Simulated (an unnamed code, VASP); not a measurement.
## TiC in two plane-wave programs

One calculation is typed for both programs; each brings its own data sets. How far apart do they land? The cell is taken from a series of runs on this material, whose earlier steps may have relaxed, scaled, displaced or heated it; both programs get it as it stands.

Method: plane waves, with VASP 6.6.1 beside it; LDA, in the unnamed code.

## 1. The starting structure

Symmetry: Fm-3m, No. 225, cubic system. Conventional cell: a = 4.261 Å, b = 4.261 Å, c = 4.261 Å, α = 90.00°, β = 90.00°, γ = 90.00°. Nearest to C lie 6 Ti at 2.13 Å. Nearest to Ti lie 6 C at 2.13 Å. Farther neighbours are not listed.

Coordinates:

```xyz
8
Lattice="4.2608 0.0000 0.0000 0.0000 4.2608 0.0000 0.0000 0.0000 4.2608" Properties=species:S:1:pos:R:3 pbc="T T T"
C     2.1304    2.1304    2.1304
C     0.0000    0.0000    2.1304
C     0.0000    2.1304    0.0000
C     2.1304    0.0000    0.0000
Ti    0.0000    0.0000    0.0000
Ti    2.1304    2.1304    0.0000
Ti    2.1304    0.0000    2.1304
Ti    0.0000    2.1304    2.1304
```

## 2. VASP: zone-centre phonons, LDA

Second derivatives magnify differences that forces hide, and they need a tight electronic threshold.

Lines of VASP's logs that name or quote its potential files are left out.

The input, INCAR:

```
SYSTEM = TiC
PREC = Accurate
ENCUT = 600
EDIFF = 1E-08
NELM = 120
ISMEAR = 1
SIGMA = 0.2
LREAL = .FALSE.
ALGO = Normal
GGA = PW92
NBANDS = 40
LASPH = .TRUE.
LORBIT = 11
LWAVE = .FALSE.
LCHARG = .FALSE.
ISIF = 2
IBRION = 8
GGA_COMPAT = .FALSE.
KPAR = 2
```

The input, POSCAR:

```
TiC
1.0
    4.2607653262      0.0000000000      0.0000000000
    0.0000000000      4.2607653262      0.0000000000
    0.0000000000      0.0000000000      4.2607653262
C Ti
4 4
Direct
    0.5000000000      0.5000000000      0.5000000000
    0.0000000000      0.0000000000      0.5000000000
    0.0000000000      0.5000000000      0.0000000000
    0.5000000000      0.0000000000      0.0000000000
    0.0000000000      0.0000000000      0.0000000000
    0.5000000000      0.5000000000      0.0000000000
    0.5000000000      0.0000000000      0.5000000000
    0.0000000000      0.5000000000      0.5000000000
```

The input, KPOINTS:

```
Automatic mesh
0
Gamma
10 10 10
0 0 0
```

The projector-augmented-wave data sets are C and Ti_sv (LDA family, release 64).

Launch:

```console
$ mpirun -np 2 vasp_std
```

Numbers of over 12 decimals in the logs are rounded to 6 here.

Log:

```text
[banner, memory and clock lines left out]
running    2 mpi-ranks, on    1 nodes
 distrk:  each k-point on    1 cores,    2 groups
 distr:  one band on    1 cores,    1 groups

 POSCAR found type information on POSCAR C Ti
 POSCAR found :  2 types and       8 ions
|                                                                             |
|               ----> ADVICE to this user running VASP <----                  |
|                                                                             |
|     You enforced a specific xc type in the INCAR file but a different       |
|     [... a line on the potential file left out ...]
|     I HOPE YOU KNOW WHAT YOU ARE DOING!                                     |
|                                                                             |

 LDA part: xc-table for (Slater(with rela. corr.)+PW92), standard interpolation
 POSCAR, INCAR and KPOINTS ok, starting setup
 FFT: planning ... GRIDC
 FFT: planning ... GRID_SOFT
 FFT: planning ... GRID
 WAVECAR not read
 entering main loop
       N       E                     dE             d eps       ncg     rms          rms(c)
DAV:   1     0.888540869517E+03    0.88854E+03   -0.33827E+04  4480   0.217E+03
DAV:   2     0.429148052780E+02   -0.84563E+03   -0.81914E+03  4480   0.633E+02
DAV:   3    -0.923364599584E+02   -0.13525E+03   -0.13022E+03  6960   0.204E+02
DAV:   4    -0.103380094268E+03   -0.11044E+02   -0.10961E+02  6288   0.581E+01
DAV:   5    -0.103885963846E+03   -0.50587E+00   -0.50565E+00  6944   0.118E+01    0.379E+01
DAV:   6    -0.839372499202E+02    0.19949E+02   -0.18193E+02  6016   0.851E+01    0.129E+01
DAV:   7    -0.821706801817E+02    0.17666E+01   -0.26491E+01  6160   0.307E+01    0.884E+00
DAV:   8    -0.821259227414E+02    0.44757E-01   -0.11998E+00  5464   0.718E+00    0.161E+00
DAV:   9    -0.821424144384E+02   -0.16492E-01   -0.13451E-01  6432   0.210E+00    0.926E-01
DAV:  10    -0.821508637921E+02   -0.84494E-02   -0.88829E-02  5720   0.275E+00    0.710E-01
DAV:  11    -0.821469964066E+02    0.38674E-02   -0.34488E-02  5688   0.169E+00    0.866E-02
DAV:  12    -0.821470630156E+02   -0.66609E-04   -0.10271E-03  6000   0.200E-01    0.727E-02
DAV:  13    -0.821470299037E+02    0.33112E-04   -0.16991E-04  6272   0.985E-02    0.192E-02
DAV:  14    -0.821470280931E+02    0.18106E-05   -0.21514E-05  5992   0.321E-02    0.895E-03
DAV:  15    -0.821470281394E+02   -0.46252E-07   -0.24638E-06  5720   0.121E-02    0.639E-03
DAV:  16    -0.821470280394E+02    0.99965E-07   -0.86677E-07  6032   0.624E-03    0.187E-03
DAV:  17    -0.821470280435E+02   -0.41118E-08   -0.48203E-08  4760   0.155E-03
   1 F= -.82147028E+02 E0= -.82146916E+02  d E =-.337171E-03
 Linear response reoptimize wavefunctions to high precision
DAV:   1    -0.821470280442E+02   -0.61209E-09   -0.95609E-09  3992   0.692E-04
DAV:   2    -0.821470280441E+02    0.24556E-10   -0.10411E-09  3064   0.292E-04
DAV:   3    -0.821470280443E+02   -0.17644E-09   -0.29204E-10  3016   0.140E-04
 Linear response DOF=           2
 Linear response progress:
  Degree of freedom:   1/  2
       N       E                     dE             d eps       ncg     rms          rms(c)
RMM:   1    -0.135157776713E+00   -0.13516E+00   -0.54621E-02 19330   0.178E+00
RMM:   2    -0.122872293067E+00    0.12285E-01   -0.13055E-02 20631   0.463E-01    0.139E-01
RMM:   3    -0.123503248855E+00   -0.63096E-03   -0.40486E-03 20431   0.232E-01    0.672E-02
RMM:   4    -0.124388655652E+00   -0.88541E-03   -0.17037E-03 21969   0.144E-01    0.163E-02
RMM:   5    -0.124488152761E+00   -0.99497E-04   -0.44178E-04 23729   0.632E-02    0.779E-03
RMM:   6    -0.124559959881E+00   -0.71807E-04   -0.80979E-05 23358   0.314E-02    0.511E-03
RMM:   7    -0.124574168849E+00   -0.14209E-04   -0.19504E-05 24187   0.166E-02    0.177E-03
RMM:   8    -0.124550592923E+00    0.23576E-04   -0.11304E-05 23032   0.890E-03    0.747E-04
RMM:   9    -0.124555689530E+00   -0.50966E-05   -0.15103E-06 24512   0.488E-03    0.202E-04
RMM:  10    -0.124553826269E+00    0.18633E-05    0.70415E-07 25027   0.260E-03    0.155E-04
RMM:  11    -0.124554360962E+00   -0.53469E-06   -0.95515E-07 24477   0.151E-03    0.870E-05
RMM:  12    -0.124554981581E+00   -0.62062E-06    0.27491E-08 24720   0.911E-04    0.340E-05
RMM:  13    -0.124555021166E+00   -0.39585E-07   -0.59430E-07 25120   0.543E-04    0.228E-05
RMM:  14    -0.124554991511E+00    0.29655E-07    0.82814E-08 25350   0.346E-04    0.804E-06
RMM:  15    -0.124554966252E+00    0.25259E-07   -0.40159E-07 25367   0.234E-04    0.531E-06
RMM:  16    -0.124554980017E+00   -0.13765E-07    0.14630E-07 24172   0.172E-04    0.353E-06
RMM:  17    -0.124554994771E+00   -0.14754E-07   -0.28581E-07 25686   0.135E-04    0.196E-06
RMM:  18    -0.124555001689E+00   -0.69180E-08    0.88098E-08 24097   0.114E-04    0.147E-06
 first order change of Fermi-energy   0.56624E-04
 force on displaced ion       1 direction 1 : -13.370   0.000   0.000
 Linear response progress:
  Degree of freedom:   2/  2
       N       E                     dE             d eps       ncg     rms          rms(c)
RMM:   1    -0.739382430791E+00   -0.73938E+00    0.83243E+00 10264   0.902E+01
RMM:   2    -0.710662713435E+00    0.28720E-01   -0.32153E-01 18215   0.334E+00    0.240E-01
RMM:   3    -0.707683497277E+00    0.29792E-02   -0.25878E-02 22032   0.868E-01    0.119E-01
RMM:   4    -0.707935724696E+00   -0.25223E-03   -0.13001E-02 23184   0.410E-01    0.228E-02
RMM:   5    -0.708617730654E+00   -0.68201E-03   -0.22224E-03 24584   0.170E-01    0.158E-02
RMM:   6    -0.709103119139E+00   -0.48539E-03   -0.84123E-04 24446   0.873E-02    0.928E-03
RMM:   7    -0.709406637986E+00   -0.30352E-03   -0.24754E-04 23450   0.481E-02    0.358E-03
RMM:   8    -0.709554967140E+00   -0.14833E-03   -0.12209E-04 23838   0.294E-02    0.709E-04
RMM:   9    -0.709553691685E+00    0.12755E-05   -0.54990E-05 25615   0.176E-02    0.703E-04
RMM:  10    -0.709575647233E+00   -0.21956E-04   -0.37990E-05 23906   0.116E-02    0.337E-04
RMM:  11    -0.709590536507E+00   -0.14889E-04   -0.29695E-05 24161   0.820E-03    0.167E-04
RMM:  12    -0.709586388204E+00    0.41483E-05   -0.23501E-05 25050   0.611E-03    0.141E-04
RMM:  13    -0.709586494386E+00   -0.10618E-06   -0.22340E-05 24403   0.478E-03    0.162E-04
RMM:  14    -0.709592266620E+00   -0.57722E-05   -0.16395E-05 22528   0.403E-03    0.293E-05
[...]
RMM:  19    -0.709594193069E+00   -0.57917E-06   -0.11474E-05 22661   0.220E-03    0.836E-05
RMM:  20    -0.709594116357E+00    0.76712E-07   -0.78552E-06 23480   0.203E-03    0.789E-05
RMM:  21    -0.709594508179E+00   -0.39182E-06   -0.76786E-06 23812   0.186E-03    0.102E-04
RMM:  22    -0.709594354864E+00    0.15332E-06   -0.39353E-06 23036   0.173E-03    0.108E-04
RMM:  23    -0.709594858415E+00   -0.50355E-06   -0.62832E-06 24036   0.161E-03    0.127E-04
RMM:  24    -0.709594684903E+00    0.17351E-06   -0.36813E-06 22185   0.152E-03    0.125E-04
RMM:  25    -0.709595016004E+00   -0.33110E-06   -0.53584E-06 23551   0.142E-03    0.131E-04
RMM:  26    -0.709594790943E+00    0.22506E-06   -0.23760E-06 23526   0.133E-03    0.134E-04
 first order change of Fermi-energy  -0.89754E-04
 force on displaced ion       5 direction 1 : -17.447  -0.000  -0.000
 Linear response finished
```

Parts of OUTCAR (step 2):

```text
ion  position               nearest neighbor table
   1  0.500  0.500  0.500-   6 2.13   7 2.13   8 2.13   6 2.13   7 2.13   8 2.13
   2  0.000  0.000  0.500-   5 2.13   7 2.13   8 2.13   5 2.13   8 2.13   7 2.13
   3  0.000  0.500  0.000-   5 2.13   6 2.13   8 2.13   8 2.13   5 2.13   6 2.13
   4  0.500  0.000  0.000-   5 2.13   6 2.13   7 2.13   7 2.13   6 2.13   5 2.13
   5  0.000  0.000  0.000-   2 2.13   3 2.13   4 2.13   2 2.13   3 2.13   4 2.13
   6  0.500  0.500  0.000-   1 2.13   3 2.13   4 2.13   1 2.13   4 2.13   3 2.13
   7  0.500  0.000  0.500-   1 2.13   2 2.13   4 2.13   4 2.13   1 2.13   2 2.13
   8  0.000  0.500  0.500-   1 2.13   2 2.13   3 2.13   3 2.13   2 2.13   1 2.13

  LATTYP: Found a simple cubic cell.
 ALAT       =     4.2607653262

 Subroutine GETGRP returns: Found 48 space group operations
 (whereof 48 operations were pure point group operations)

The static configuration has the point symmetry O_h .

 Found     56 irreducible k-points:

   k-points           NKPTS =     56   k-points in BZ     NKDIM =     56   number of bands    NBANDS=     40

   dimension x,y,z NGX =    36 NGY =   36 NGZ =   36
   dimension x,y,z NGXF=    72 NGYF=   72 NGZF=   72

   ENCUT  =  600.0 eV  44.10 Ry    6.64 a.u.   8.51  8.51  8.51*2*pi/ulx,y,z

   NELECT =      64.0000    total number of electrons

 k-points in reciprocal lattice and weights: Automatic mesh
   0.00000000  0.00000000  0.00000000       0.001
   0.10000000  0.00000000  0.00000000       0.006
   0.20000000  0.00000000  0.00000000       0.006
   0.30000000  0.00000000  0.00000000       0.006
   0.40000000  0.00000000  0.00000000       0.006
   0.50000000  0.00000000  0.00000000       0.003
   0.10000000  0.10000000  0.00000000       0.012
   0.20000000  0.10000000  0.00000000       0.024
   0.30000000  0.10000000  0.00000000       0.024
[...]
0.50000000  0.50000000  0.40000000       0.006
   0.50000000  0.50000000  0.50000000       0.001

 average (electrostatic) potential at core
       1 -48.1569       2 -48.1569       3 -48.1569       4 -48.1569       5 -70.4564
       6 -70.4564       7 -70.4564       8 -70.4564

 Eigenvectors and eigenvalues of the dynamical matrix
 ----------------------------------------------------

   1 f  =   18.385765 THz   115.521169 2PiTHz  613.283109 cm-1    76.037380 meV
             X         Y         Z           dx          dy          dz
      2.130383  2.130383  2.130383    -0.000000    0.000000    0.499387
      0.000000  0.000000  2.130383     0.000000    0.000000    0.499387
      0.000000  2.130383  0.000000     0.000000   -0.000000   -0.499387
      2.130383  0.000000  0.000000    -0.000000    0.000000   -0.499387
      0.000000  0.000000  0.000000     0.000000   -0.000000   -0.024752
      2.130383  2.130383  0.000000    -0.000000   -0.000000   -0.024752
      2.130383  0.000000  2.130383    -0.000000   -0.000000    0.024752
      0.000000  2.130383  2.130383     0.000000   -0.000000    0.024752

   2 f  =   18.385765 THz   115.521169 2PiTHz  613.283109 cm-1    76.037380 meV
             X         Y         Z           dx          dy          dz
      2.130383  2.130383  2.130383     0.059990    0.495771   -0.000000
      0.000000  0.000000  2.130383    -0.059990   -0.495771    0.000000
      0.000000  2.130383  0.000000    -0.059990    0.495771   -0.000000
      2.130383  0.000000  0.000000     0.059990   -0.495771   -0.000000
      0.000000  0.000000  0.000000    -0.002973   -0.024572   -0.000000
      2.130383  2.130383  0.000000     0.002973    0.024572    0.000000
      2.130383  0.000000  2.130383     0.002973   -0.024572    0.000000
      0.000000  2.130383  2.130383    -0.002973    0.024572    0.000000

   3 f  =   18.385765 THz   115.521169 2PiTHz  613.283109 cm-1    76.037380 meV
             X         Y         Z           dx          dy          dz
      2.130383  2.130383  2.130383    -0.495771    0.059990   -0.000000
      0.000000  0.000000  2.130383     0.495771   -0.059990    0.000000
      0.000000  2.130383  0.000000     0.495771    0.059990    0.000000
      2.130383  0.000000  0.000000    -0.495771   -0.059990    0.000000
      0.000000  0.000000  0.000000     0.024572   -0.002973   -0.000000
      2.130383  2.130383  0.000000    -0.024572    0.002973    0.000000
      2.130383  0.000000  2.130383    -0.024572   -0.002973    0.000000
      0.000000  2.130383  2.130383     0.024572    0.002973   -0.000000

   4 f  =   16.542198 THz   103.937696 2PiTHz  551.788333 cm-1    68.413003 meV
             X         Y         Z           dx          dy          dz
      2.130383  2.130383  2.130383     0.003361    0.011821    0.446681
      0.000000  0.000000  2.130383     0.003361    0.011821    0.446681
      0.000000  2.130383  0.000000     0.003361    0.011821    0.446681
      2.130383  0.000000  0.000000     0.003361    0.011821    0.446681
      0.000000  0.000000  0.000000    -0.001687   -0.005934   -0.224249
      2.130383  2.130383  0.000000    -0.001687   -0.005934   -0.224249
      2.130383  0.000000  2.130383    -0.001687   -0.005934   -0.224249
      0.000000  2.130383  2.130383    -0.001687   -0.005934   -0.224249

   5 f  =   16.542198 THz   103.937696 2PiTHz  551.788333 cm-1    68.413003 meV
             X         Y         Z           dx          dy          dz
      2.130383  2.130383  2.130383     0.423548   -0.142412    0.000582
      0.000000  0.000000  2.130383     0.423548   -0.142412    0.000582
      0.000000  2.130383  0.000000     0.423548   -0.142412    0.000582
      2.130383  0.000000  0.000000     0.423548   -0.142412    0.000582
      0.000000  0.000000  0.000000    -0.212635    0.071496   -0.000292
      2.130383  2.130383  0.000000    -0.212635    0.071496   -0.000292
      2.130383  0.000000  2.130383    -0.212635    0.071496   -0.000292
      0.000000  2.130383  2.130383    -0.212635    0.071496   -0.000292

   6 f  =   16.542198 THz   103.937696 2PiTHz  551.788333 cm-1    68.413003 meV
             X         Y         Z           dx          dy          dz
      2.130383  2.130383  2.130383     0.142374    0.423384   -0.012275
      0.000000  0.000000  2.130383     0.142374    0.423384   -0.012275
      0.000000  2.130383  0.000000     0.142374    0.423384   -0.012275
      2.130383  0.000000  0.000000     0.142374    0.423384   -0.012275
      0.000000  0.000000  0.000000    -0.071476   -0.212553    0.006163
      2.130383  2.130383  0.000000    -0.071476   -0.212553    0.006163
      2.130383  0.000000  2.130383    -0.071476   -0.212553    0.006163
      0.000000  2.130383  2.130383    -0.071476   -0.212553    0.006163

   7 f  =   16.411475 THz   103.116337 2PiTHz  547.427871 cm-1    67.872375 meV
             X         Y         Z           dx          dy          dz
      2.130383  2.130383  2.130383     0.621904    0.180325   -0.177542
      0.000000  0.000000  2.130383     0.034095   -0.198154    0.177542
      0.000000  2.130383  0.000000    -0.034095   -0.180325    0.000000
      2.130383  0.000000  0.000000    -0.621904    0.198154   -0.000000
      0.000000  0.000000  0.000000     0.083093    0.024093   -0.023721
      2.130383  2.130383  0.000000     0.004555   -0.026475    0.023721
      2.130383  0.000000  2.130383    -0.004555   -0.024093    0.000000
      0.000000  2.130383  2.130383    -0.083093    0.026475    0.000000

   8 f  =   16.411475 THz   103.116337 2PiTHz  547.427871 cm-1    67.872375 meV
             X         Y         Z           dx          dy          dz
      2.130383  2.130383  2.130383    -0.010499    0.263634    0.473591
      0.000000  0.000000  2.130383    -0.281012   -0.265717   -0.473591
      0.000000  2.130383  0.000000     0.281012   -0.263634    0.218530
      2.130383  0.000000  0.000000     0.010499    0.265717   -0.218530
      0.000000  0.000000  0.000000    -0.001403    0.035224    0.063277
      2.130383  2.130383  0.000000    -0.037546   -0.035502   -0.063277
      2.130383  0.000000  2.130383     0.037546   -0.035224    0.029198
      0.000000  2.130383  2.130383     0.001403    0.035502   -0.029198

   9 f  =   16.411475 THz   103.116337 2PiTHz  547.427871 cm-1    67.872375 meV
             X         Y         Z           dx          dy          dz
      2.130383  2.130383  2.130383     0.302381   -0.194386    0.397290
      0.000000  0.000000  2.130383     0.108791    0.434878   -0.397290
      0.000000  2.130383  0.000000    -0.108791    0.194386    0.056717
      2.130383  0.000000  0.000000    -0.302381   -0.434878   -0.056717
      0.000000  0.000000  0.000000     0.040401   -0.025972    0.053082
      2.130383  2.130383  0.000000     0.014536    0.058104   -0.053082
      2.130383  0.000000  2.130383    -0.014536    0.025972    0.007578
      0.000000  2.130383  2.130383    -0.040401   -0.058104   -0.007578

  10 f  =   16.411475 THz   103.116337 2PiTHz  547.427871 cm-1    67.872375 meV
             X         Y         Z           dx          dy          dz
      2.130383  2.130383  2.130383    -0.099436    0.200947    0.093222
      0.000000  0.000000  2.130383     0.613814   -0.107124   -0.093222
      0.000000  2.130383  0.000000    -0.613814   -0.200947    0.209833
      2.130383  0.000000  0.000000     0.099436    0.107124   -0.209833
      0.000000  0.000000  0.000000    -0.013286    0.026848    0.012455
      2.130383  2.130383  0.000000     0.082012   -0.014313   -0.012455
      2.130383  0.000000  2.130383    -0.082012   -0.026848    0.028036
      0.000000  2.130383  2.130383     0.013286    0.014313   -0.028036

  11 f  =   16.411475 THz   103.116337 2PiTHz  547.427871 cm-1    67.872375 meV
             X         Y         Z           dx          dy          dz
      2.130383  2.130383  2.130383     0.009950   -0.145006   -0.230359
      0.000000  0.000000  2.130383    -0.116157    0.085679    0.230359
      0.000000  2.130383  0.000000     0.116157    0.145006    0.629450
      2.130383  0.000000  0.000000    -0.009950   -0.085679   -0.629450
    [... 145 further lines ...]
      2.130383  0.000000  2.130383     0.038605    0.013052   -0.444987
      0.000000  2.130383  2.130383     0.038605    0.013052   -0.444987

 ELASTIC MODULI CONTR FROM IONIC RELAXATION (kBar)
 Direction    XX          YY          ZZ          XY          YZ          ZX
 --------------------------------------------------------------------------------
 XX          -0.0000     -0.0000     -0.0000      0.0000      0.0000      0.0000
 YY          -0.0000     -0.0000     -0.0000      0.0000     -0.0000      0.0000
 ZZ          -0.0000     -0.0000     -0.0000      0.0000      0.0000     -0.0000
 XY           0.0000      0.0000      0.0000     -0.0000     -0.0000      0.0000
 YZ           0.0000     -0.0000      0.0000     -0.0000     -0.0000      0.0000
 ZX           0.0000      0.0000     -0.0000      0.0000      0.0000     -0.0000
 --------------------------------------------------------------------------------
```

(Part 1 of 2 ends here.)

[Lines on the potential files, build, host, timing and source positions are cut from VASP's logs without a mark.]

[Logs are printed without paths, hosts, clocks, repeated set-up lines and the standing remarks that a program may print on its own settings, such as how far it seeks lower states.]

[Hosts, paths, dates, database ids (printed as entryN), source tags and the programs' standing remarks are cut or masked in the printed files.]

[VASP runs that did not converge can be left out without a line of their own.]
